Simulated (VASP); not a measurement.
# GePd (Pm-3m) in VASP: a series of runs

GePd is run at these levels: PBE; tasks: single point.

Everything below comes from runs of VASP 6.6.1. Logs are shortened: lines on timing, memory, paths and dates and some standing lists are left out, and cuts for length are marked.

### Step 1. The cell of the first run

Symmetry: Pm-3m, No. 221, cubic system. The conventional cell has a = 3.172 Å, b = 3.172 Å, c = 3.172 Å, α = 90.00°, β = 90.00°, γ = 90.00°. Within 3.6 Å of Ge (site symmetry m-3m) lie 8 Pd at 2.75 Å and 6 Ge at 3.17 Å. Pd (site symmetry m-3m) has 8 Ge at 2.75 Å and 6 Pd at 3.17 Å within 3.6 Å.

### Step 2. Single point, PBE

INCAR

```
SYSTEM = GePd
ALGO = Normal ; EDIFF = 1E-6
ENCUT = 500 ; GGA = PE
GGA_COMPAT = .FALSE. ; ISIF = 2
ISMEAR = 0 ; LASPH = .TRUE.
LCHARG = .FALSE. ; LREAL = .FALSE.
LWAVE = .FALSE. ; NBANDS = 19
NELM = 120 ; PREC = Accurate
SIGMA = 0.013000000000000001
```

KPOINTS

```
k-points
0
G
  8 8 8
  0 0 0
```

POSCAR

```
GePd
1.0
    3.1716700000      0.0000000000      0.0000000000
    0.0000000000      3.1716700000      0.0000000000
    0.0000000000      0.0000000000      3.1716700000
Ge Pd
1 1
Direct
    0.0000000000      0.0000000000      0.0000000000
    0.5000000000      0.5000000000      0.5000000000
```

Potentials or basis: VASP PAW PBE potentials, release 64 (Ge_d, Pd).

Run with:

```sh
> cat potpaw_PBE.64/Ge_d/POTCAR potpaw_PBE.64/Pd/POTCAR > POTCAR
> mpirun -np 1 vasp_std > vasp.out
```

OUTCAR:

```text
SYSTEM = GePd
   EDIFF = 1E-6
   ENCUT = 500
   GGA = PE
   ISIF = 2
   ISMEAR = 0
   LASPH = .TRUE.
   LREAL = .FALSE.
   NELM = 120
   PREC = Accurate

 ion  position               nearest neighbor table
   1  0.000  0.000  0.000-   2 2.75   2 2.75   2 2.75   2 2.75   2 2.75   2 2.75   2 2.75   2 2.75

   2  0.500  0.500  0.500-   1 2.75   1 2.75   1 2.75   1 2.75   1 2.75   1 2.75   1 2.75   1 2.75

  LATTYP: Found a simple cubic cell.
 ALAT       =     3.1716700000

  Lattice vectors:

 A1 = (   3.1716700000,   0.0000000000,   0.0000000000)
 A2 = (   0.0000000000,   3.1716700000,   0.0000000000)
 A3 = (   0.0000000000,   0.0000000000,   3.1716700000)

Analysis of symmetry for initial positions (statically):
=====================================================================
 Subroutine PRICEL returns:
 Original cell was already a primitive cell.

 Routine SETGRP: Setting up the symmetry group for a
 simple cubic supercell.

 Subroutine GETGRP returns: Found 48 space group operations
 (whereof 48 operations were pure point group operations)
 out of a pool of 48 trial point group operations.

The static configuration has the point symmetry O_h .

Analysis of symmetry for dynamics (positions and initial velocities):
=====================================================================
 Subroutine PRICEL returns:
 Original cell was already a primitive cell.

 Routine SETGRP: Setting up the symmetry group for a
 simple cubic supercell.

 Subroutine GETGRP returns: Found 48 space group operations
 (whereof 48 operations were pure point group operations)
 out of a pool of 48 trial point group operations.

The dynamic configuration has the point symmetry O_h .

 Subroutine INISYM returns: Found 48 space group operations
 (whereof 48 operations are pure point group operations),
 and found     1 'primitive' translations

----------------------------------------------------------------------------------------

                                     Primitive cell

  volume of cell :      31.9054

  direct lattice vectors                    reciprocal lattice vectors
     3.171670000  0.000000000  0.000000000     0.315291313  0.000000000  0.000000000
     0.000000000  3.171670000  0.000000000     0.000000000  0.315291313  0.000000000
     0.000000000  0.000000000  3.171670000     0.000000000  0.000000000  0.315291313

  length of vectors
     3.171670000  3.171670000  3.171670000     0.315291313  0.315291313  0.315291313

  position of ions in fractional coordinates (direct lattice)
     0.000000000  0.000000000  0.000000000
     0.500000000  0.500000000  0.500000000

  ion indices of the primitive-cell ions
   primitive index   ion index
                 1           1
                 2           2

----------------------------------------------------------------------------------------

 KPOINTS: k-points

Automatic generation of k-mesh.
 Grid dimensions read from file:
 generate k-points for:    8    8    8

 Generating k-lattice:

  Cartesian coordinates                     Fractional coordinates (reciprocal lattice)
     0.039411414  0.000000000  0.000000000     0.125000000  0.000000000  0.000000000
     0.000000000  0.039411414  0.000000000     0.000000000  0.125000000  0.000000000
     0.000000000  0.000000000  0.039411414     0.000000000  0.000000000  0.125000000

  Length of vectors
     0.039411414  0.039411414  0.039411414

  Shift w.r.t. Gamma in fractional coordinates (k-lattice)
     0.000000000  0.000000000  0.000000000

 Subroutine IBZKPT returns following result:
 ===========================================

 Found     35 irreducible k-points:

 Following reciprocal coordinates:
            Coordinates               Weight
  0.000000  0.000000  0.000000      1.000000
  0.125000  0.000000  0.000000      6.000000
  0.250000  0.000000  0.000000      6.000000
  0.375000  0.000000  0.000000      6.000000
  0.500000  0.000000  0.000000      3.000000
  0.125000  0.125000  0.000000     12.000000
[... 16 lines left out ...]
  0.375000  0.375000  0.125000     24.000000
  0.500000  0.375000  0.125000     24.000000
 [... further k-points ...]
   k-points           NKPTS =     35   k-points in BZ     NKDIM =     35   number of bands    NBANDS=     19
   number of dos      NEDOS =    301   number of ions     NIONS =      2
   total plane-waves  NPLWV =  13824
   dimension x,y,z NGX =    24 NGY =   24 NGZ =   24
   dimension x,y,z NGXF=    48 NGYF=   48 NGZF=   48
   ions per type =               1   1
   NGX,Y,Z   is equivalent  to a cutoff of  12.58, 12.58, 12.58 a.u.
   NGXF,Y,Z  is equivalent  to a cutoff of  25.16, 25.16, 25.16 a.u.
 SYSTEM =  GePd
   PREC   = accura    normal or accurate (medium, high low for compatibility)
   ISTART =      0    job   : 0-new  1-cont  2-samecut
   ICHARG =      2    charge: 1-file 2-atom 10-const
   ISPIN  =      1    spin polarized calculation?
   LNONCOLLINEAR =      F non collinear calculations
   LSORBIT =      F    spin-orbit coupling
   LASPH  =      T    aspherical Exc in radial PAW
   ENCUT  =  500.0 eV  36.75 Ry    6.06 a.u.   5.78  5.78  5.78*2*pi/ulx,y,z
   NELM   =    120;   NELMIN=  2; NELMDL= -5     # of ELM steps
   EDIFF  = 0.1E-05   stopping-criterion for ELM
   LREAL  =      F    real-space projection
   EDIFFG = 0.1E-04   stopping-criterion for IOM
   NSW    =      0    number of steps for IOM
   IBRION =     -1    ionic relax: 0-MD 1-quasi-New 2-CG
   NFREE  =      0    steps in history (QN), initial steepest desc. (CG)
   ISIF   =      2    stress and relaxation
   ISYM   =      2    0-nonsym 1-usesym 2-fastsym
   POTIM  = 0.5000    time-step for ionic-motion
   TEBEG  =    0.0;   TEEND  =   0.0 temperature during run
   PSTRESS=    0.0 pullay stress
   NELECT =      24.0000    total number of electrons
   NUPDOWN=      -1.0000    fix difference up-down
   EMIN   =  10.00;   EMAX   =-10.00  energy-range for DOS
   EFERMI =   0.00;   METHOD = LEGACY
   ISMEAR =     0;   SIGMA  =   0.01  broadening in eV -4-tet -1-fermi 0-gaus
   EFERMI_NEDOS =   21; number of points for ismear=-14 and -15
   IALGO  =     38    algorithm
   IMIX   =      4    mixing-type and parameters
     AMIX     =   0.40;   BMIX     =  1.00
     AMIX_MAG =   1.60;   BMIX_MAG =  1.00
  volume/ion in A,a.u.               =      15.95       107.65
  Fermi-wavevector in a.u.,A,eV,Ry     =   1.488872  2.813559 30.160561  2.216739
  Thomas-Fermi vector in A             =   2.601852
   LORBIT       =      0    0 simple, 1 ext, 2 COOP (PROOUT), +10 PAW based schemes
   GGA     = PE    functional components
   LHFCALC =     F    Hartree Fock is set to
   AEXX    =    0.0000 exact exchange contribution
   IVDW    =     0    specifies the selected vdW correction
   LEPSILON=     F    determine dielectric tensor
   LRPA    =     F    only Hartree local field effects (RPA)
 non-spin polarized calculation
 Gauss-broadening in eV      SIGMA  =   0.01
  energy-cutoff  :      500.00
  volume of cell :       31.91
 maximum number of plane-waves:       840
 NGX is ok and might be reduce to    24
   NGX = 11   NGY = 11   NGZ = 11

 number of electron      24.0000005 magnetization

 Free energy of the ion-electron system (eV)
  ---------------------------------------------------
  ext. energy  EPLUGINS =         0.00000000
  ---------------------------------------------------
  free energy    TOTEN  =       -10.23964171 eV

  energy without entropy =      -10.23950478  energy(sigma->0) =      -10.23957324

 E-fermi :   9.0545     XC(G=0): -12.4300

 val. band max:        8.9232089079   @ k =   0.5000   0.3750   0.1250
 cond. band min:       9.0607207006   @ k =   0.2500   0.2500   0.0000
 fundamental gap:      0.1375117927
 Fermi energy:         9.0545205290

 k-point     1 :       0.0000    0.0000    0.0000
  band No.  band energies     occupation
      1     -15.7349      2.00000
      2     -15.7349      2.00000
      3     -15.6836      2.00000
      4     -15.6836      2.00000
      5     -15.6836      2.00000
      6      -2.9836      2.00000
[... 11 lines left out ...]
     18      27.1610      0.00000
     19      27.1610      0.00000

 k-point     2 :       0.1250    0.0000    0.0000
  band No.  band energies     occupation
      1     -15.7343      2.00000
      2     -15.7269      2.00000
      3     -15.6857      2.00000
      4     -15.6857      2.00000
      5     -15.6832      2.00000
      6      -2.7522      2.00000
[... 11 lines left out ...]
     18      25.6089      0.00000
     19      25.6089      0.00000

 k-point     3 :       0.2500    0.0000    0.0000
  band No.  band energies     occupation
      1     -15.7328      2.00000
      2     -15.7077      2.00000
      3     -15.6908      2.00000
      4     -15.6908      2.00000
      5     -15.6822      2.00000
      6      -2.0806      2.00000
[... 11 lines left out ...]
     18      22.7623      0.00000
     19      22.7623      0.00000

 k-point     4 :       0.3750    0.0000    0.0000
  band No.  band energies     occupation
      1     -15.7313      2.00000
      2     -15.6960      2.00000
      3     -15.6960      2.00000
      4     -15.6884      2.00000
      5     -15.6813      2.00000
      6      -1.0795      2.00000
[... 11 lines left out ...]
     18      20.3017      0.00000
     19      21.3453      0.00000

 k-point     5 :       0.5000    0.0000    0.0000
  band No.  band energies     occupation
      1     -15.7307      2.00000
      2     -15.6981      2.00000
      3     -15.6981      2.00000
      4     -15.6809      2.00000
      5     -15.6804      2.00000
      6      -0.3598      2.00000
[... 11 lines left out ...]
     18      19.0388      0.00000
     19      20.3703      0.00000
[... 334 lines left out ...]
      2     -15.7075      2.00000
      3     -15.6996      2.00000
      4     -15.6933      2.00000
      5     -15.6753      2.00000
      6      -0.3286      2.00000
[... 11 lines left out ...]
     18      21.9836      0.00000
     19      24.1474      0.00000

 k-point    22 :       0.5000    0.2500    0.1250
  band No.  band energies     occupation
      1     -15.7107      2.00000
      2     -15.7070      2.00000
      3     -15.7020      2.00000
      4     -15.6933      2.00000
      5     -15.6677      2.00000
      6       0.1385      2.00000
[... 11 lines left out ...]
     18      22.5179      0.00000
     19      24.4834      0.00000

 k-point    23 :       0.3750    0.3750    0.1250
  band No.  band energies     occupation
      1     -15.7157      2.00000
      2     -15.7010      2.00000
      3     -15.7003      2.00000
      4     -15.6995      2.00000
      5     -15.6620      2.00000
      6       0.2048      2.00000
[... 11 lines left out ...]
     18      22.0244      0.00000
     19      25.0636      0.00000

 k-point    24 :       0.5000    0.3750    0.1250
  band No.  band energies     occupation
      1     -15.7190      2.00000
      2     -15.7026      2.00000
      3     -15.7000      2.00000
      4     -15.6992      2.00000
      5     -15.6555      2.00000
      6       0.4746      2.00000
[... 11 lines left out ...]
     18      23.3019      0.00000
     19      23.6313      0.00000

 [... further k-points ...]
[... 5 lines left out ...]
  --------------------------------------------------------------------------------------
  -------------------------------------------------------------------------------------
  Total        0.0921540      0.0921540      0.0921540      0.0000000      0.0000000     -0.0000000
  in kB        4.6276510      4.6276510      4.6276510      0.0000000      0.0000000     -0.0000000
  external PRESSURE =       4.6276510 kB  Pullay stress =       0.0000000 kB

 VOLUME and BASIS-vectors are now :
 -----------------------------------------------------------------------------
  energy-cutoff  :      500.00
  volume of cell :       31.91
      direct lattice vectors                 reciprocal lattice vectors
     3.171670000  0.000000000  0.000000000     0.315291313  0.000000000  0.000000000
     0.000000000  3.171670000  0.000000000     0.000000000  0.315291313  0.000000000
     0.000000000  0.000000000  3.171670000     0.000000000  0.000000000  0.315291313

 POSITION                                       TOTAL-FORCE (eV/Angst)
 -----------------------------------------------------------------------------------
      0.00000      0.00000      0.00000         0.000000      0.000000      0.000000
      1.58584      1.58584      1.58584         0.000000      0.000000      0.000000
 -----------------------------------------------------------------------------------
    total drift:                                0.000000      0.000000     -0.000000

  FREE ENERGIE OF THE ION-ELECTRON SYSTEM (eV)
  ---------------------------------------------------
  free  energy   TOTEN  =       -10.2396417055 eV

  energy  without entropy=      -10.2395047777  energy(sigma->0) =      -10.23957324
```

Wall time 6 s (1 thread of Intel Xeon 6975P-C (Granite Rapids), shared host); peak memory 0.14 GiB.

Results:

* Free energy: -10.2396 eV
* Pressure: 0.5 GPa
* Band gap on the k mesh: zero (band 12 reaches 12.13 eV, above the bottom of band 13 at 8.16 eV)

[end of part 1 of 2]
